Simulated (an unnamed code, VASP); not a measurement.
# SrAgI3: VASP beside the unnamed code

```xyz
5
Lattice="5.8042 0.0000 0.0000 0.0000 5.8042 0.0000 0.0000 0.0000 5.8042" Properties=species:S:1:pos:R:3 pbc="T T T"
Sr    0.0000    0.0000    0.0000
Ag    2.9021    2.9021    2.9021
I     2.9021    2.9021    0.0000
I     0.0000    2.9021    2.9021
I     2.9021    0.0000    2.9021
```

Change from the starting cell: species swapped into the PrCrO3 type (Pm-3m, No. 221).

Alike in both runs: functional PBE; k mesh 4 × 4 × 4; occupations gaussian, width 0.1 eV; no spin polarisation.

The unnamed code relaxed the structure, and its values are those at the end. VASP's run is a single point on that final structure, the one shown.

|  | VASP | unnamed code |
| --- | --- | --- |
| version | VASP 6.6.1 | unnamed code |
| potentials or method | VASP PAW PBE potentials, release 64 (Sr_sv, Ag, I) | scalar-relativistic, plane waves, PAW |
| plane-wave cutoff (eV) | 520 | 420 |
| valence electrons in the cell | 42 | 80 |

|  | VASP | unnamed code | unnamed code less VASP |
| --- | --- | --- | --- |
| gap on the k mesh at the Fermi level (eV) | none | none | - |
| pressure (GPa) | 0.0 | 0.1 | +0.02 |

A gap of «none» marks a metal or a gap that the smearing closes. With one functional, cell and mesh, what is left measures potentials, basis and numerics. The two sets of potentials don't hold the same shells in valence.

The runs have no spin-orbit coupling, so splittings on I are missing.

Run times:

- unnamed code: 44 s of wall time on 1 thread of an Intel Xeon Platinum 8259CL (Skylake/Cascade Lake), started by `dft run input.yaml --threads 1 --pin off --max-ram 2560MiB --backend cpu --events-out ev --progress --plain --runs-dir out`.

Each time is that of a single run on a shared host, so it is rough. The unnamed code's time covers its whole relaxation, of 5 steps. The unnamed code was a development build. These times show the scale of the cost.
